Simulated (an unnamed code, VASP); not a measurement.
VRe3F: VASP beside the unnamed code

```
V Re F
1.0
     4.14756    0.00000    0.00000
     0.00000    4.14756    0.00000
     0.00000    0.00000    4.14756
V Re F
1 3 1
Direct
  0.50000 0.50000 0.50000
  0.00000 0.50000 0.00000
  0.50000 0.00000 0.00000
  0.00000 0.00000 0.50000
  0.00000 0.00000 0.00000
```

Change from the starting cell: species swapped into the Gd3InN type (Pm-3m, No. 221).

Alike in both runs: functional PBE; k mesh 10 × 10 × 10; occupations gaussian, width 0.1 eV; no spin polarisation.

The unnamed code relaxed the structure, and its values are those at the end. VASP's run is a single point on that final structure, the one shown.

|  | VASP | unnamed code |
| --- | --- | --- |
| version | VASP 6.6.1 | unnamed code |
| potentials or method | VASP PAW PBE potentials, release 64 (V_sv, Re, F) | scalar-relativistic, plane waves, PAW |
| plane-wave cutoff (eV) | 520 | 420 |
| valence electrons in the cell | 41 | 65 |

The unnamed code gave:

* gap on the k mesh at the Fermi level (eV): none
* pressure (GPa): 0.0

Problem. What did VASP give for the same quantities?

Solution. gap on the k mesh at the Fermi level (eV): none; pressure (GPa): 1.1.

A gap of «none» marks a metal or a gap that the smearing closes. The two sets of potentials don't hold the same shells in valence.

Caveats: an odd number of electrons without spin polarisation forces a metal; a magnetic or distorted state may lie lower; the run has no spin polarisation; semilocal functionals often make such compounds metallic where correlation or magnetic order opens a gap, which also shifts bond lengths. Spin-orbit coupling is left out, which matters for the levels of Re.

Cost of the runs:

- unnamed code: 35 s of wall time on 1 thread of an Arm Neoverse V2, started by `dft run input.yaml --threads 1 --pin off --max-ram 2048MiB --backend cpu --events-out ev --progress --plain --runs-dir out`.

Each time is that of a single run on a shared host, so it is rough. The unnamed code's time covers its whole relaxation, of 4 steps. The unnamed code was a development build. These times show the scale of the cost.
